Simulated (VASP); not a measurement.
Output of a VASP run:

**OUTCAR**
```
 ion  position               nearest neighbor table
   1  0.996  0.001  1.000-   2 2.75   3 2.76   3 2.78   2 2.78   3 2.79   2 2.79
   2  0.669  0.331  0.750-   1 2.75   1 2.78   1 2.79
   3  0.335  0.668  0.250-   1 2.76   1 2.78   1 2.79
  LATTYP: Found a hexagonal cell.
 ALAT       =     3.8242100000
 C/A-ratio  =     1.7567680645
 Subroutine PRICEL returns:
 Original cell was already a primitive cell.
 Subroutine GETGRP returns: Found  1 space group operations
The static configuration has the point symmetry C_1 .
The dynamic configuration has the point symmetry C_1 .
The overall configuration has the point symmetry C_1 .
 Subroutine INISYM returns: Found  1 space group operations
 Subroutine IBZKPT returns following result:
 Found    108 irreducible k-points:

 Following reciprocal coordinates:
            Coordinates               Weight
  0.000000  0.000000  0.000000      1.000000
  0.166667  0.000000  0.000000      1.000000
 -0.166667 -0.000000  0.000000      1.000000
  0.000000  0.166667  0.000000      1.000000
  0.000000 -0.166667  0.000000      1.000000
 -0.166667  0.166667  0.000000      1.000000
  0.166667 -0.166667  0.000000      1.000000
  0.333333  0.000000  0.000000      1.000000
 -0.333333 -0.000000  0.000000      1.000000
  0.000000  0.333333  0.000000      1.000000
  0.000000 -0.333333  0.000000      1.000000
 -0.333333  0.333333  0.000000      1.000000
  0.333333 -0.333333  0.000000      1.000000
  0.500000  0.000000  0.000000      1.000000
  0.000000  0.500000  0.000000      1.000000
  0.500000  0.500000  0.000000      1.000000
  0.166667  0.166667  0.000000      1.000000
 -0.166667 -0.166667  0.000000      1.000000
 -0.166667  0.333333  0.000000      1.000000
  0.166667 -0.333333  0.000000      1.000000
 -0.333333  0.166667  0.000000      1.000000
  0.333333 -0.166667  0.000000      1.000000
  0.333333  0.166667  0.000000      1.000000
 -0.333333 -0.166667  0.000000      1.000000
 -0.166667  0.500000  0.000000      1.000000
  0.166667  0.500000  0.000000      1.000000
  0.500000  0.333333  0.000000      1.000000
  0.500000 -0.333333  0.000000      1.000000
 -0.333333  0.500000  0.000000      1.000000
  0.333333  0.500000  0.000000      1.000000
  0.166667  0.333333  0.000000      1.000000
 -0.166667 -0.333333  0.000000      1.000000
  0.500000 -0.166667  0.000000      1.000000
  0.500000  0.166667  0.000000      1.000000
  0.333333  0.333333  0.000000      1.000000
 -0.333333 -0.333333  0.000000      1.000000
  0.000000  0.000000  0.333333      1.000000
  0.000000  0.000000 -0.333333      1.000000
  0.166667  0.000000  0.333333      1.000000
 -0.166667 -0.000000 -0.333333      1.000000
   k-points           NKPTS =    108   k-points in BZ     NKDIM =    108   number of bands    NBANDS=     32
   number of dos      NEDOS =    301   number of ions     NIONS =      3
   total plane-waves  NPLWV =  23040
   dimension x,y,z NGX =    24 NGY =   24 NGZ =   40
   dimension x,y,z NGXF=    48 NGYF=   48 NGZF=   80
   ions per type =               1   2
   PREC   = accura    normal or accurate (medium, high low for compatibility)
   ISTART =      0    job   : 0-new  1-cont  2-samecut
   ICHARG =      2    charge: 1-file 2-atom 10-const
   ISPIN  =      1    spin polarized calculation?
   LNONCOLLINEAR =      T non collinear calculations
   LSORBIT =      T    spin-orbit coupling
   INIWAV =      1    electr: 0-lowe 1-rand  2-diag
   ENCUT  =  300.0 eV  22.05 Ry    4.70 a.u.   5.40  5.40  9.49*2*pi/ulx,y,z
   NELM   =    100;   NELMIN=  2; NELMDL= -5     # of ELM steps
   EDIFF  = 0.1E-05   stopping-criterion for ELM
   LREAL  =      F    real-space projection
   NLSPLINE    = F    spline interpolate recip. space projectors
   LMAXMIX     =    4 max onsite mixed and CHGCAR
   VOSKOWN=      0    Vosko Wilk Nusair interpolation
   EDIFFG = 0.1E-04   stopping-criterion for IOM
...
```

File OSZICAR:
```
       N       E                     dE             d eps       ncg     rms          rms(c)
DAV:   1     0.170819183691E+03    0.17082E+03   -0.78883E+03  7656   0.959E+02
DAV:   2     0.471114699169E+00   -0.17035E+03   -0.16335E+03  8088   0.302E+02
DAV:   3    -0.173123181161E+02   -0.17783E+02   -0.17355E+02 10944   0.941E+01
DAV:   4    -0.187063285346E+02   -0.13940E+01   -0.13900E+01  9928   0.211E+01
DAV:   5    -0.187993128536E+02   -0.92984E-01   -0.92979E-01  9584   0.413E+00    0.126E+01
DAV:   6    -0.188717398484E+02   -0.72427E-01   -0.23161E+01  9584   0.445E+01    0.158E+01
DAV:   7    -0.167100048798E+02    0.21617E+01   -0.17345E+01  9304   0.392E+01    0.671E+00
DAV:   8    -0.164894632943E+02    0.22054E+00   -0.10531E+00  8496   0.812E+00    0.351E+00
DAV:   9    -0.164554417580E+02    0.34022E-01   -0.72518E-01  9096   0.724E+00    0.190E+00
DAV:  10    -0.164290924374E+02    0.26349E-01   -0.54356E-02  9592   0.236E+00    0.118E+00
DAV:  11    -0.164225502631E+02    0.65422E-02   -0.36034E-02  8976   0.163E+00    0.558E-01
DAV:  12    -0.164225546347E+02   -0.43716E-05   -0.25463E-03 10112   0.408E-01    0.517E-01
DAV:  13    -0.164227346830E+02   -0.18005E-03   -0.61466E-04  9216   0.194E-01    0.328E-01
DAV:  14    -0.164224706786E+02    0.26400E-03   -0.10228E-03  9552   0.273E-01    0.128E-01
DAV:  15    -0.164224667133E+02    0.39653E-05   -0.49202E-05  9576   0.440E-02    0.844E-02
DAV:  16    -0.164224533318E+02    0.13381E-04   -0.41022E-05  8968   0.584E-02    0.164E-02
DAV:  17    -0.164224525222E+02    0.80960E-06   -0.22608E-06  7760   0.151E-02
   1 F= -.16422453E+02 E0= -.16415015E+02  d E =-.148756E-01  mag=    -0.0000    -0.0000     0.0000
```

**OUTCAR**
```
------------------------ aborting loop because EDIFF is reached ----------------------------------------
  FORCE on cell =-STRESS in cart. coord.  units (eV):
  Direction    XX          YY          ZZ          XY          YZ          ZX
  --------------------------------------------------------------------------------------
  Total       -0.1233590     -0.1960402      0.4039369     -0.0234632     -0.1040762      0.0647258
  in kB       -2.3227970     -3.6913529      7.6059567     -0.4418025     -1.9597104      1.2187588
  external PRESSURE =       0.5306023 kB  Pullay stress =       0.0000000 kB
  volume of cell :       85.09
      direct lattice vectors                 reciprocal lattice vectors
     3.824210000  0.000000000  0.000000000     0.261491916  0.150972429  0.000000000
    -1.912105000  3.311863000  0.000000000     0.000000000  0.301944857  0.000000000
     0.000000000  0.000000000  6.718250000     0.000000000  0.000000000  0.148848286
 POSITION                                       TOTAL-FORCE (eV/Angst)
 -----------------------------------------------------------------------------------
      3.80691      0.00285      6.71710         0.133649     -0.022710      0.020543
      1.92505      1.09555      5.03857        -0.087111      0.043911     -0.188701
      0.00435      2.21347      1.68083        -0.046539     -0.021200      0.168158
 -----------------------------------------------------------------------------------
    total drift:                                0.000209     -0.000046      0.000074
  FREE ENERGIE OF THE ION-ELECTRON SYSTEM (eV)
  ---------------------------------------------------
  free  energy   TOTEN  =       -16.4224525222 eV

  energy  without entropy=      -16.4075769212  energy(sigma->0) =      -16.41501472

 total charge

# of ion       s       p       d       tot
------------------------------------------
    1        2.163   6.119   1.857  10.139
    2        1.381   2.002   0.034   3.417
    3        1.381   2.001   0.034   3.416
--------------------------------------------------
tot          4.925  10.122   1.926  16.973

 magnetization (x)

# of ion       s       p       d       tot
------------------------------------------
    1       -0.000  -0.000  -0.000  -0.000
    2        0.000   0.000  -0.000   0.000
    3        0.000   0.000  -0.000   0.000
--------------------------------------------------
tot         -0.000   0.000  -0.000  -0.000

 magnetization (y)

# of ion       s       p       d       tot
------------------------------------------
    1       -0.000  -0.000  -0.000  -0.000
    2        0.000   0.000  -0.000   0.000
    3        0.000   0.000  -0.000   0.000
--------------------------------------------------
tot         -0.000   0.000  -0.000  -0.000

 magnetization (z)

# of ion       s       p       d       tot
------------------------------------------
    1        0.000   0.000   0.000   0.000
    2        0.000  -0.000   0.000  -0.000
    3       -0.000  -0.000   0.000  -0.000
--------------------------------------------------
tot          0.000  -0.000   0.000   0.000

 Ion:    1  E_soc:     -0.0144080

 Ion:    2  E_soc:     -0.2144061

 Ion:    3  E_soc:     -0.2146240
```
(Selected blocks of OUTCAR.)

### POSCAR
```
TiTe2
1
    3.8242100000     0.0000000000     0.0000000000
   -1.9121050000     3.3118630000     0.0000000000
    0.0000000000     0.0000000000     6.7182500000
Ti Te
1 2
Direct
 -0.0040930000   0.0008600000  -0.0001710000
  0.6687830000   0.3307950000   0.7499830000
  0.3353100000   0.6683450000   0.2501880000
```

**Question.** Write an INCAR and KPOINTS that could have produced this output.

**Answer.** This is not unique; one that fits is the input of the run itself, PBE GGA with spin-orbit coupling, plane waves, VASP's PBE PAW potentials (set 64).

KPOINTS:
```
Automatic mesh
0
G
  6 6 3
0 0 0
```

INCAR:
```
SYSTEM = TiTe2
PREC = Accurate; ENCUT = 300; LREAL = .FALSE.
LASPH = .TRUE.
EDIFF = 1E-6; NELM = 100; ALGO = Normal
LMAXMIX = 4
ISMEAR = 0; SIGMA = 0.136
GGA = PE; GGA_COMPAT = .FALSE.
MAGMOM = 0.0 0.0 0.0 0.0 0.0 0.0 0.0 0.0 0.0
LSORBIT = .TRUE.; LNONCOLLINEAR = .TRUE.
ISIF = 2
LWAVE = .FALSE.; LCHARG = .FALSE.; LORBIT = 11
```

POTCAR, in this order: Ti_sv Te (PBE.64 set). Program: vasp_ncl.

At this cut-off the stress carries a Pulay error, which pulls relaxed volumes low.

The structure comes from a computed database's TiTe2 entry; how it stands against other phases isn't given here. The cell was not relaxed at this level, atoms are displaced from their ideal sites. The k-mesh is coarse (spacing up to 0.32 per Å, 2π included), so the numbers may not be converged in it. The run is one of a series of settings (GGA_COMPAT = .FALSE., LNONCOLLINEAR = .TRUE., LSORBIT = .TRUE., MAGMOM = 0.0 0.0 0.0 0.0 0.0 0.0 0.0 0.0 0.0, program vasp_ncl against the base run), some of them coarse on purpose.
